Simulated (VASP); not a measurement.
A convergence study with VASP on WS2 (2H layered): one setting is varied, all else stays as given below, so the limit is that of these other settings. ε∞ is the independent-particle value.

```
WS2
1.0
    1.57500    -2.72798     0.00000
    1.57500     2.72798     0.00000
    0.00000     0.00000    12.32000
W S
2 4
Direct
  0.33333   0.66667   0.25000
  0.66667   0.33333   0.75000
  0.33333   0.66667   0.87800
  0.66667   0.33333   0.37800
  0.66667   0.33333   0.12200
  0.33333   0.66667   0.62200
```

Level of theory: LDA (Ceperley-Alder, Perdew-Zunger), VASP's LDA PAW potentials (set 64) (plane waves; VASP 6.6.1). The tightest run used: 550 eV cut-off, 7×7×2 Γ-centred mesh, Gaussian smearing of 0.050 eV, potentials W_sv S.

```csv
setting,mean ε∞,bands
NBANDS = 27,3.75,27
NBANDS = 28,5.99,28
NBANDS = 30,8.33,30
NBANDS = 34,11.06,34
```

Question: These are the cheaper rows. Estimate the results at NBANDS = 154, and how far the last row shown lies from them.

Answer: 
```json
[
 {"quantity": "mean ε∞", "tightest run": "12.97", "last row shown is off by": "-1.91"}
]
```

The compound is WS2 in the 2H layered structure. The cell was not relaxed at this level.
